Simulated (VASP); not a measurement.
Output of a VASP run:

**OSZICAR**
```
       N       E                     dE             d eps       ncg     rms          rms(c)
DAV:   1     0.957613336124E+02    0.95761E+02   -0.85604E+03   910   0.145E+03
DAV:   2     0.503307187440E+01   -0.90728E+02   -0.88940E+02   940   0.315E+02
DAV:   3    -0.189729960576E+01   -0.69304E+01   -0.68830E+01  1171   0.848E+01
DAV:   4    -0.206678677310E+01   -0.16949E+00   -0.16944E+00  1064   0.145E+01
DAV:   5    -0.207355946143E+01   -0.67727E-02   -0.67725E-02  1294   0.272E+00    0.330E+00
DAV:   6    -0.183028729027E+01    0.24327E+00   -0.29449E-01  1065   0.240E+00    0.184E+00
DAV:   7    -0.177272016573E+01    0.57567E-01   -0.23965E-01  1080   0.333E+00    0.468E-01
DAV:   8    -0.177551186057E+01   -0.27917E-02   -0.13604E-02  1083   0.162E+00    0.175E-01
DAV:   9    -0.177575012855E+01   -0.23827E-03   -0.82093E-04  1104   0.422E-01    0.251E-02
DAV:  10    -0.177577208334E+01   -0.21955E-04   -0.33808E-05  1189   0.482E-02    0.892E-03
DAV:  11    -0.177577803865E+01   -0.59553E-05   -0.79902E-06  1025   0.187E-02    0.202E-03
DAV:  12    -0.177577826427E+01   -0.22562E-06   -0.30224E-07  1092   0.442E-03    0.118E-03
DAV:  13    -0.177577829553E+01   -0.31265E-07   -0.83888E-08   933   0.199E-03
   1 F= -.17757783E+01 E0= -.17757783E+01  d E =0.000000E+00
```

**OUTCAR**
```
------------------------ aborting loop because EDIFF is reached ----------------------------------------
  FORCE on cell =-STRESS in cart. coord.  units (eV):
  Direction    XX          YY          ZZ          XY          YZ          ZX
  --------------------------------------------------------------------------------------
  Total       -0.0171845     -0.0171845     -0.0171845      0.0000000      0.0000000      0.0000000
  in kB       -0.3567156     -0.3567156     -0.3567156      0.0000000      0.0000000      0.0000000
  external PRESSURE =      -0.3567156 kB  Pullay stress =       0.0000000 kB
  volume of cell :       77.18
      direct lattice vectors                 reciprocal lattice vectors
     0.000000000  3.379340952  3.379340952    -0.147957844  0.147957844  0.147957844
     3.379340952  0.000000000  3.379340952     0.147957844 -0.147957844  0.147957844
     3.379340952  3.379340952  0.000000000     0.147957844  0.147957844 -0.147957844
  FREE ENERGIE OF THE ION-ELECTRON SYSTEM (eV)
  ---------------------------------------------------
  free  energy   TOTEN  =        -1.7757782955 eV

  energy  without entropy=       -1.7757782955  energy(sigma->0) =       -1.77577830

 total charge

# of ion       s       p       d       tot
------------------------------------------
    1        0.175   0.124   0.018   0.317
    2        0.175   0.124   0.018   0.317
    3        1.127   1.452   9.922  12.501
--------------------------------------------------
tot          1.476   1.701   9.959  13.136

 Electric field gradients after diagonalization (V/A^2)
 (convention: |V_zz| > |V_xx| > |V_yy|)
----------------------------------------------------------------------
 ion       V_xx      V_yy      V_zz     asymmetry (V_yy - V_xx)/ V_zz
----------------------------------------------------------------------
   1      -0.000    -0.000     0.000       0.000
   2      -0.000    -0.000     0.000       0.000
   3      -0.002    -0.002     0.004       0.000
```
(Selected blocks of OUTCAR.)

**POSCAR**
```
Mg2Sn
1
   -0.0000000000     3.3793409523     3.3793409523
    3.3793409523    -0.0000000000     3.3793409523
    3.3793409523     3.3793409523    -0.0000000000
Mg Sn
2 1
Direct
  0.2500000000   0.2500000000   0.2500000000
  0.7500000000   0.7500000000   0.7500000000
  0.0000000000   1.0000000000   1.0000000000
```

Task: Write an INCAR and KPOINTS that could have produced this output.

Result: Several could match; the one computed here: the input of the run itself, vdW-DF-cx, plane waves, VASP's PBE PAW potentials (set 64).

KPOINTS:
```
Regular mesh
0
Gamma
9 9 9
0 0 0
```

### INCAR
```
AGGAC = 0.0
ALGO = Normal
EDIFF = 1E-7
ENCUT = 520
GGA = CX
ISIF = 2
ISMEAR = -5
LASPH = .TRUE.
LCHARG = .TRUE.
LEFG = .TRUE.
LMAXMIX = 4
LORBIT = 11
LREAL = .FALSE.
LUSE_VDW = .TRUE.
LWAVE = .FALSE.
NEDOS = 601
NELM = 100
PREC = Accurate
SYSTEM = Mg2Sn
```

POTCAR, in this order: Mg Sn_d (PBE.64 set). Program: vasp_std.

The compound is Mg2Sn in the antifluorite structure. It was relaxed first.
